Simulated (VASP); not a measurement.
Band gaps of MoSeS, here a MoS2 layer stacked on a MoSe2 layer (not a Janus sheet), from VASP (PAW), without and with spin-orbit coupling. The conduction band's bottom is at K at both levels; the valence band's top is at Γ in LDA and at K in PBEsol. Semilocal levels are at their own relaxed cell, hybrids and mBJ at PBE's; 0.00 means no gap at that level. The cell holds vacuum, whose width changed as the cell relaxed (c is 20.88 Å in LDA and 16.41 Å in PBEsol).

The cell of the LDA run:

```yaml
crystal:
  lattice:
    - [3.18139, 0.00000, 0.00000]
    - [-1.59070, 2.75517, 0.00000]
    - [0.00000, 0.00000, 20.87589]
  atoms:
    - { symbol: Mo, position: [0.33333, 0.66667, 0.15327] }
    - { symbol: Mo, position: [0.66667, 0.33333, 0.44858] }
    - { symbol: Se, position: [0.33333, 0.66667, 0.52922] }
    - { symbol: Se, position: [0.33333, 0.66667, 0.36777] }
    - { symbol: S, position: [0.66667, 0.33333, 0.07994] }
    - { symbol: S, position: [0.66667, 0.33333, 0.22681] }
```

```csv
level,gap without SOC (eV),gap with SOC (eV),shift (eV)
LDA,0.89,…,…
PBEsol,0.92,…,…
```

Problem. Some entries are withheld; supply them.

Solution. 
- LDA, gap with SOC (eV): 0.88
- LDA, shift (eV): -0.01
- PBEsol, gap with SOC (eV): 0.83
- PBEsol, shift (eV): -0.09

Only levels that ran to the end are used. Left out are those held back, those with too coarse a band path, GW runs whose mesh misses a band edge, hybrids' fits of cells that aren't cubic and levels without matching references; a question may draw on a part of the rest.

The cell is a sheet or thin cut with vacuum, built from a database entry that may be metastable or hypothetical.
